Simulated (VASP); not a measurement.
# Cs₂O₂ (space group Immm): computed properties

Computed with PBEsol GGA, VASP's PBE PAW potentials (set 64) (plane waves; VASP).

- space group = Immm (71)
- cell = a = 4.2844 Å, b = 6.3741 Å, c = 7.4461 Å, α = 90.00°, β = 90.00°, γ = 90.00°
- volume per atom = 25.42 Å³/atom
- band gap (over mesh and band path) = 1.72 eV
- smallest direct gap (over mesh and band path) = 1.78 eV
- band-edge character without spin-orbit coupling = indirect, Γ to Γ-Y0 at 0.29
- band gap with spin-orbit coupling = 1.71 eV
- density = 4.86 g/cm³

```cif
data_Cs4O4
_chemical_formula_sum 'Cs4 O4'
_space_group_name_H-M_alt 'Immm'
_space_group_IT_number 71
_space_group_name_Hall '-I 2 2'
_cell_length_a 4.28439
_cell_length_b 6.37407
_cell_length_c 7.44613
_cell_angle_alpha 90.000
_cell_angle_beta 90.000
_cell_angle_gamma 90.000
loop_
_atom_site_label
_atom_site_type_symbol
_atom_site_symmetry_multiplicity
_atom_site_Wyckoff_symbol
_atom_site_fract_x
_atom_site_fract_y
_atom_site_fract_z
_atom_site_occupancy
Cs1 Cs 4 i 0.00000 0.00000 0.25446 1
O1 O 4 g 0.00000 0.38285 0.00000 1
```
(The calculation used a cell of 4 atoms; values per cell refer to that cell.)

The path is coarsely sampled, so an indirect gap can come out somewhat too large. Unless said otherwise, spin-orbit coupling is left out, though it shifts the bands of the heavy elements here.

The structure comes from a computed database's Cs2O2 entry (Immm); how it stands against other phases isn't given here. It was relaxed first. Symmetry was kept, so distortions that lower it aren't found.
